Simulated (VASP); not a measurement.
# A VASP study of Ba2Be (AM05): structure first, properties next

What structure does Ba2Be take at this level, and what are its properties? The steps: rough relaxation of the start cell, full relaxation (AM05), second relaxation, single point with fields (AM05), bands along the symmetry lines (AM05), total and projected DOS (AM05), band structure (AM05 + SOC), field gradients at the nuclei (AM05) and optical spectrum (AM05). The cell is invented: other elements were put on sites of a known structure type. It may not be a known or stable phase. The atoms of the start are displaced at random from the sites of a P6/mmm cell.

Program: VASP 6.6.1. Level of theory: AM05; plane waves and PAW (Ba_sv, Be), in the first sound run; inputs show where later runs differ. Results are calculated unless marked as measured.

### 1. Starting point

Before any relaxation, the start is as follows. The structure is monoclinic, space group Cm (No. 8). That holds within 0.01 Å; VASP, at its tighter tolerance, finds 1 operation. The conventional cell has a = 7.972 Å, b = 4.602 Å, c = 4.604 Å, α = 90.00°, β = 90.00°, γ = 90.00°. Nearest to Ba lie 3 Ba at 2.65 to 2.66 Å and 6 Be at 3.49 to 3.54 Å. Nearest to Ba lie 3 Ba at 2.65 to 2.66 Å and 6 Be at 3.50 to 3.54 Å. Nearest to Be lie 12 Ba at 3.49 to 3.54 Å. Farther neighbours are not listed. That group holds within 0.01 Å; judged at 0.001 Å it is P1 (No. 1).

As a file:

```cif
data_structure
_symmetry_space_group_name_H-M 'Cm'
_symmetry_Int_Tables_number 8
_cell_length_a 7.9717
_cell_length_b 4.6025
_cell_length_c 4.6035
_cell_angle_alpha 90.000
_cell_angle_beta 90.000
_cell_angle_gamma 90.000
_cell_volume 168.90
loop_
_atom_site_label
_atom_site_type_symbol
_atom_site_symmetry_multiplicity
_atom_site_Wyckoff_symbol
_atom_site_fract_x
_atom_site_fract_y
_atom_site_fract_z
_atom_site_occupancy
Ba1 Ba 2 a 0.66951 0.00000 0.49832 1
Ba2 Ba 2 a 0.33577 0.00000 0.49854 1
Be1 Be 2 a 0.00040 0.00000 0.00247 1
```

### 2. Rough relaxation of the start cell

The start is only an estimate, so a cheap relaxation brings it near a minimum before any careful run. AM05 is built from the electron gas and the surface model, and does well on lattice constants.

File INCAR:

```
SYSTEM = Ba2Be
PREC = Normal
ENCUT = 400
EDIFF = 1E-05
NELM = 60
ISMEAR = -1
SIGMA = 0.05
LREAL = .FALSE.
ALGO = Fast
GGA = AM
NBANDS = 17
LORBIT = 11
LWAVE = .FALSE.
LCHARG = .FALSE.
IBRION = 2
NSW = 40
ISIF = 3
EDIFFG = -0.04
```

File POSCAR:

```
Ba2Be
1.0
    4.6024627800      0.0000000000      0.0000000000
   -2.3012313900      3.9858496800      0.0000000000
    0.0000000000      0.0000000000      4.6035357700
Ba Be
2 1
Direct
    0.3315080000      0.6609930000      0.5016840000
    0.6645670000      0.3284730000      0.5014600000
   -0.0004040000     -0.0007850000     -0.0024730000
```

File KPOINTS:

```
Automatic mesh
0
Gamma
4 4 4
0 0 0
```

The projector-augmented-wave data sets are Ba_sv and Be (PBE family, release 64).

Command:

```sh
mpirun -np 1 vasp_std
```

Log:

```text
[banner, memory and clock lines left out]
running    1 mpi-ranks, on    1 nodes
 distrk:  each k-point on    1 cores,    1 groups
 distr:  one band on    1 cores,    1 groups

 POSCAR found type information on POSCAR BaBe
 POSCAR found :  2 types and       3 ions
|                                                                             |
|               ----> ADVICE to this user running VASP <----                  |
|                                                                             |
|     You enforced a specific xc type in the INCAR file but a different       |
|     [... a line on the potential file left out ...]
|     I HOPE YOU KNOW WHAT YOU ARE DOING!                                     |
|                                                                             |

 LDA part: xc-table for (Slater+PW92), standard interpolation
 POSCAR, INCAR and KPOINTS ok, starting setup
 FFT: planning ... GRIDC
 FFT: planning ... GRID_SOFT
 FFT: planning ... GRID
 WAVECAR not read
 entering main loop
       N       E                     dE             d eps       ncg     rms          rms(c)
DAV:   1     0.143475422009E+03    0.14348E+03   -0.89952E+03  1224   0.926E+02
DAV:   2     0.612097017929E+01   -0.13735E+03   -0.13444E+03  1744   0.210E+02
DAV:   3    -0.212934761529E+01   -0.82503E+01   -0.81650E+01  1756   0.560E+01
DAV:   4    -0.233640129541E+01   -0.20705E+00   -0.20627E+00  1651   0.770E+00
DAV:   5    -0.234222974604E+01   -0.58285E-02   -0.58260E-02  1819   0.105E+00    0.185E+01
RMM:   6    -0.168854686135E+01    0.65368E+00   -0.62780E-01  1254   0.365E+00    0.104E+01
RMM:   7    -0.161831082455E+01    0.70236E-01   -0.41738E-01  1318   0.333E+00    0.212E+00
RMM:   8    -0.160645800630E+01    0.11853E-01   -0.73354E-02  1314   0.146E+00    0.187E-01
RMM:   9    -0.160733750069E+01   -0.87949E-03   -0.11949E-02  1575   0.477E-01    0.132E-01
RMM:  10    -0.160748350996E+01   -0.14601E-03   -0.20891E-03  1514   0.226E-01    0.328E-02
RMM:  11    -0.160753786751E+01   -0.54358E-04   -0.68273E-04  1574   0.985E-02    0.165E-02
RMM:  12    -0.160756024286E+01   -0.22375E-04   -0.23397E-04  1235   0.473E-02    0.992E-03
RMM:  13    -0.160756821425E+01   -0.79714E-05   -0.92065E-05  1026   0.286E-02
   1 F= -.16075682E+01 E0= -.15856477E+01  d E =-.160757E+01
 curvature:   0.00 expect dE= 0.000E+00 dE for cont linesearch  0.000E+00
 trial: gam= 0.00000 g(F)=  0.136E-02 g(S)=  0.128E+02 ort = 0.000E+00 (trialstep = 0.100E+01)
 search vector abs. value=  0.128E+02
 bond charge predicted
       N       E                     dE             d eps       ncg     rms          rms(c)
DAV:   1    -0.370812766855E+02   -0.35474E+02   -0.10781E+03  1409   0.181E+02    0.260E+01
RMM:   2    -0.122604595703E+02    0.24821E+02   -0.62932E+01  1280   0.468E+01    0.153E+01
RMM:   3    -0.507096010847E+01    0.71895E+01   -0.43670E+01  1379   0.362E+01    0.288E+00
RMM:   4    -0.511183503494E+01   -0.40875E-01   -0.63132E+00  1365   0.114E+01    0.241E+00
RMM:   5    -0.501148333668E+01    0.10035E+00   -0.17668E+00  1400   0.631E+00    0.505E-01
RMM:   6    -0.503338469809E+01   -0.21901E-01   -0.43689E-01  1547   0.223E+00    0.283E-01
RMM:   7    -0.504365074380E+01   -0.10266E-01   -0.10225E-01  1659   0.108E+00    0.121E-01
RMM:   8    -0.504547734596E+01   -0.18266E-02   -0.27860E-02  1690   0.544E-01    0.542E-02
RMM:   9    -0.504623962202E+01   -0.76228E-03   -0.94017E-03  1658   0.346E-01    0.352E-02
RMM:  10    -0.504655327889E+01   -0.31366E-03   -0.36776E-03  1716   0.175E-01    0.200E-02
RMM:  11    -0.504668495582E+01   -0.13168E-03   -0.11470E-03  1535   0.984E-02    0.166E-02
RMM:  12    -0.504672590375E+01   -0.40948E-04   -0.63212E-04  1516   0.734E-02    0.588E-03
RMM:  13    -0.504674217099E+01   -0.16267E-04   -0.19994E-04  1269   0.417E-02    0.337E-03
RMM:  14    -0.504675263555E+01   -0.10465E-04   -0.10638E-04  1047   0.252E-02    0.242E-03
RMM:  15    -0.504675651065E+01   -0.38751E-05   -0.36441E-05   974   0.170E-02
   2 F= -.50467565E+01 E0= -.50218038E+01  d E =-.343919E+01
[... from here on, the cycles between the ionic steps are left out ...]
   3 F= -.50445418E+01 E0= -.50233092E+01  d E =-.343697E+01
   4 F= -.50820761E+01 E0= -.50617004E+01  d E =-.347451E+01
   5 F= -.50815820E+01 E0= -.50613769E+01  d E =-.347401E+01
   6 F= -.53486865E+01 E0= -.53217387E+01  d E =-.267105E+00
   7 F= -.55120464E+01 E0= -.54866972E+01  d E =-.430464E+00
   8 F= -.51100433E+01 E0= -.50953213E+01  d E =-.284614E-01
   9 F= -.55287721E+01 E0= -.55049543E+01  d E =-.447190E+00
  10 F= -.55318673E+01 E0= -.55090333E+01  d E =-.450285E+00
  11 F= -.55319434E+01 E0= -.55089090E+01  d E =-.450361E+00
 curvature:  -0.77 expect dE=-0.595E-03 dE for cont linesearch -0.311E-04
 ZBRENT: accuracy reached
 trial: gam=-0.00086 g(F)=  0.373E-04 g(S)=  0.731E-03 ort = 0.370E-02 (trialstep = 0.124E+01)
 search vector abs. value=  0.762E-03
 bond charge predicted
       N       E                     dE             d eps       ncg     rms          rms(c)
DAV:   1    -0.553704228688E+01   -0.51069E-02   -0.15340E-01  1548   0.242E+00    0.296E-01
RMM:   2    -0.553317719642E+01    0.38651E-02   -0.67407E-03  1273   0.507E-01    0.141E-01
RMM:   3    -0.553248132228E+01    0.69587E-03   -0.36361E-03  1366   0.314E-01    0.316E-02
RMM:   4    -0.553246314903E+01    0.18173E-04   -0.48298E-04  1373   0.105E-01    0.187E-02
RMM:   5    -0.553247552186E+01   -0.12373E-04   -0.13374E-04  1277   0.474E-02    0.146E-02
RMM:   6    -0.553247772542E+01   -0.22036E-05   -0.25260E-05   951   0.208E-02
  12 F= -.55324777E+01 E0= -.55098646E+01  d E =-.534349E-03
 trial-energy change:   -0.000534  1 .order   -0.000575   -0.000952   -0.000197
 step:   1.8726(harm=  1.5702)  dis= 0.00131  next Energy=    -5.532522 (dE=-0.579E-03)
 reached required accuracy - stopping structural energy minimisation
```

Wall time 4.8 min (1 MPI rank of AMD EPYC 7R43, shared host); peak memory 0.13 GiB.

The logs omit lines about the potential files and the build; timing stands in the text.

From OUTCAR (step 2):

```text
ion  position               nearest neighbor table
   1  0.332  0.661  0.502-   2 2.65   2 2.66   2 2.66   3 3.49   3 3.51   3 3.51   3 3.51   3 3.53
                             3 3.54
   2  0.665  0.328  0.501-   1 2.65   1 2.66   1 2.66   3 3.50   3 3.50   3 3.52   3 3.52   3 3.52
                             3 3.54
   3  1.000  0.999  0.998-   1 3.49   2 3.50   2 3.50   1 3.51   1 3.51   1 3.51   2 3.52   2 3.52
                             2 3.52   1 3.53   1 3.54   2 3.54

  LATTYP: Found a hexagonal cell.
 ALAT       =     4.6024627800
 C/A-ratio  =     1.0002331339

 Subroutine GETGRP returns: Found  1 space group operations
 (whereof  1 operations were pure point group operations)

The static configuration has the point symmetry C_1 .

 Found     36 irreducible k-points:

   k-points           NKPTS =     36   k-points in BZ     NKDIM =     36   number of bands    NBANDS=     17

   dimension x,y,z NGX =    24 NGY =   24 NGZ =   24
   dimension x,y,z NGXF=    48 NGYF=   48 NGZF=   48

   ENCUT  =  400.0 eV  29.40 Ry    5.42 a.u.   7.51  7.51  7.51*2*pi/ulx,y,z

   NELECT =      22.0000    total number of electrons

 k-points in reciprocal lattice and weights: Automatic mesh
   0.00000000  0.00000000  0.00000000       0.016
   0.25000000 -0.00000000  0.00000000       0.031
   0.00000000  0.25000000  0.00000000       0.031
  -0.25000000  0.25000000  0.00000000       0.031
   0.50000000 -0.00000000  0.00000000       0.016
   0.00000000  0.50000000  0.00000000       0.016
   0.50000000  0.50000000  0.00000000       0.016
   0.25000000  0.25000000  0.00000000       0.031
  -0.25000000  0.50000000  0.00000000       0.031
[...]
-0.25000000  0.50000000  0.50000000       0.031
   0.50000000  0.25000000  0.50000000       0.031

 average (electrostatic) potential at core
       1 -37.8344       2 -37.8345       3 -37.6561

 E-fermi :   2.5234

 k-point     1 :       0.0000    0.0000    0.0000
  band No.  band energies     occupation
    ...
      8     -10.1613      2.00000
      9      -1.2379      2.00000
     10       2.2527      1.99113
     11       2.4676      1.50620
     12       2.4751      1.44804
     13       3.9245      0.00000
     14       5.3175      0.00000
     15       5.3275      0.00000
     16       5.8214      0.00000
     17       6.5657      0.00000

 k-point     2 :       0.2500   -0.0000    0.0000
  band No.  band energies     occupation
    ...
      7     -10.4697      2.00000
      8     -10.2159      2.00000
      9      -0.7778      2.00000
     10       1.4636      2.00000
     11       2.4832      1.38108
     12       2.6729      0.09573
     13       3.4128      0.00000
     14       4.8564      0.00000
     15       5.0375      0.00000
     16       6.3752      0.00000
    ...

 k-point     3 :       0.0000    0.2500    0.0000
  band No.  band energies     occupation
    ...
      7     -10.4688      2.00000
      8     -10.2158      2.00000
      9      -0.7775      2.00000
     10       1.4644      2.00000
     11       2.4833      1.38053
     12       2.6732      0.09508
     13       3.4131      0.00000
     14       4.8554      0.00000
     15       5.0386      0.00000
     16       6.3744      0.00000
    ...

  Total        0.0362985      0.0128411     -0.0136663     -0.0116638     -0.0001821      0.0000615
  in kB        0.5601712      0.1981686     -0.2109039     -0.1799996     -0.0028103      0.0009489
  external PRESSURE =       0.1824786 kB  Pullay stress =       0.0000000 kB

  energy-cutoff  :      400.00
  volume of cell :      103.82
      direct lattice vectors                 reciprocal lattice vectors
     5.809516153 -0.001688302  0.000043783     0.172160286  0.099485701  0.000004897
    -2.906219888  5.029221733 -0.000251595     0.000057794  0.198871320  0.000013399
     0.000037299 -0.000239466  3.553941190    -0.000002117  0.000012853  0.281377758

 POSITION                                       TOTAL-FORCE (eV/Angst)
 -----------------------------------------------------------------------------------
      0.00368      3.32566      1.78246        -0.002125      0.004809     -0.005046
      2.90715      1.65056      1.78044         0.001185      0.000799     -0.007713
      2.90359      5.02145      3.54695         0.000940     -0.005608      0.012759
 -----------------------------------------------------------------------------------
    total drift:                               -0.000285      0.002172      0.000091

  FREE ENERGIE OF THE ION-ELECTRON SYSTEM (eV)
  ---------------------------------------------------
  free  energy   TOTEN  =        -5.5324777254 eV

  energy  without entropy=       -5.4872514382  energy(sigma->0) =       -5.50986458

 reached required accuracy - stopping structural energy minimisation

 total charge
# of ion       s       p       d       tot
------------------------------------------
    1        2.040   5.530   0.485   8.055
    2        2.040   5.530   0.485   8.055
    3        0.385   0.298   0.000   0.683
--------------------------------------------------
tot          4.465  11.359   0.970  16.794

[... 3 further parts left out ...]
```

CONTCAR:

```
Ba2Be
   1.00000000000000
     5.8095161533206037   -0.0016883017961442    0.0000437830602702
    -2.9062198875708369    5.0292217326408135   -0.0002515954466729
     0.0000372993148197   -0.0002394663922971    3.5539411903623139
  Ba              Be
     2     1
Direct
     0.3314971216404287    0.6614024925236608    0.5015880833767673
     0.6647111447870291    0.3284416170008837    0.5009923063742679
     0.9994627335725366    0.9988368904754551    0.9980906102489616
```

The k-mesh is coarse for a metal. Harder data sets than Ba_sv exist (the GW ones), and pressures, volumes and forces can shift noticeably with them. This relaxation is a rough one on cheap settings, only to bring the start near its minimum. The PAW data sets were made with PBE, which is usual practice but a small mismatch for other functionals. After so large a change of volume the plane waves of the start cell no longer fit, so the final stress carries a basis-set error.

Relaxation path:

| step | energy less that of the first step (eV) | largest force (eV/Å) | pressure (GPa) | volume (Å³) |
| --- | --- | --- | --- | --- |
| 1 | 0.0000 | 0.1254 | 21.79 | 84.45 |
| 2 | -3.4392 | 0.0511 | -2.91 | 134.90 |
| 3 | -3.4370 | 0.0566 | -1.71 | 119.65 |
| 4 | -3.4745 | 0.0507 | -2.53 | 127.17 |
| 5 | -3.4740 | 0.0523 | -2.39 | 125.55 |
| 6 | -3.7411 | 0.0230 | -1.69 | 116.46 |
| 7 | -3.9045 | 0.0146 | -0.45 | 107.17 |
| 8 | -3.5025 | 0.0539 | 3.91 | 88.64 |
| 9 | -3.9212 | 0.0152 | -0.12 | 104.74 |
| 10 | -3.9243 | 0.0193 | 0.24 | 102.88 |
| 11 | -3.9244 | 0.0178 | 0.12 | 103.33 |
| 12 | -3.9249 | 0.0140 | 0.02 | 103.82 |

| cell as run | before | after | change |
| --- | --- | --- | --- |
| a (Å) | 4.602 | 5.810 | +26.2 % |
| b (Å) | 4.602 | 5.809 | +26.2 % |
| c (Å) | 4.604 | 3.554 | -22.8 % |
| γ (°) | 120.00 | 120.04 | +0.0 % |
| volume (Å³/atom) | 28.15 | 34.61 | +22.9 % |

Final coordinates:

```xyz
3
Lattice="5.8095 -0.0017 0.0000 -2.9062 5.0292 -0.0003 0.0000 -0.0002 3.5539" Properties=species:S:1:pos:R:3 pbc="T T T"
Ba    0.0037    3.3257    1.7825
Ba    2.9071    1.6506    1.7804
Be    0.0003   -0.0058   -0.0068
```

Numbers from this step:

- electrons: 22
- bands: 17
- irreducible k-points: 36
- symmetry operations: 1
- free energy (TOTEN): -5.532 eV
- energy at zero smearing: -5.510 eV
- Fermi energy: 2.523 eV
- pressure: 0.01825 GPa
- metallic: yes
- SCF cycles over all ionic steps: 120

It ends with a largest force of 0.014 eV/Å and a pressure of 0.02 GPa.

(Continued in part 2 of 5.)

[Lines on the potential files, build, host, timing and source positions are cut from VASP's logs without a mark.]

[Logs are printed without paths, hosts, clocks, repeated set-up lines and the standing remarks that a program may print on its own settings, such as how far it seeks lower states.]

[Hosts, paths, dates, database ids (printed as entryN), source tags and the programs' standing remarks are cut or masked in the printed files.]

[A measured line is paired with the nearest computed mode of its activity, which favours agreement.]

[In band tables of VASP the shares of atoms and orbitals are scaled to a sum of 1 inside the atoms' spheres.]
